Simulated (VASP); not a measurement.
VASP runs on LiBr (rock salt) share one base input (PBE GGA, plane waves, VASP's PBE PAW potentials (set 64)) and change the settings named in each case.

### POSCAR
```
LiBr
1
    0.0000000000     2.8050000000     2.8050000000
    2.8050000000     0.0000000000     2.8050000000
    2.8050000000     2.8050000000     0.0000000000
Li Br
1 1
Direct
  0.0000000000   0.0000000000   0.0000000000
  0.5000000000   0.5000000000   0.5000000000
```

File KPOINTS:
```
Automatic
0
gamma
  7 7 7
```

**INCAR**
```
SYSTEM = LiBr
PREC = Accurate
ENCUT = 520
EDIFF = 1E-6
NELM = 100
ALGO = Normal
LREAL = .FALSE.
LASPH = .TRUE.
ISMEAR = 0
SIGMA = 0.05
GGA = PE
LMAXMIX = 4
LWAVE = .FALSE.
LCHARG = .FALSE.
ISIF = 2
```

POTCAR, in this order: Li_sv Br (PBE.64 set). Program: vasp_std.

```tsv
change	E (eV/atom)	P (GPa)	gap on the mesh (eV)	irreducible k-points
base run	-3.3176	-1.25	4.71	20
KPOINTS 3×3×3 Monkhorst-Pack mesh	(withheld)	(withheld)	(withheld)	(withheld)
KPOINTS 5×5×5 Monkhorst-Pack mesh	-3.3170	-1.23	4.70	10
KPOINTS 7×7×7 Monkhorst-Pack mesh	-3.3176	-1.25	4.71	20
KPOINTS 9×9×9 Monkhorst-Pack mesh	-3.3176	-1.25	4.71	35
```

Q: Complete the blanks.

A: 
- KPOINTS 3×3×3 Monkhorst-Pack mesh, E (eV/atom): -3.2869
- KPOINTS 3×3×3 Monkhorst-Pack mesh, P (GPa): -0.61
- KPOINTS 3×3×3 Monkhorst-Pack mesh, gap on the mesh (eV): 4.69
- KPOINTS 3×3×3 Monkhorst-Pack mesh, irreducible k-points: 4

The compound is LiBr in the rock salt structure. The cell was not relaxed at this level.
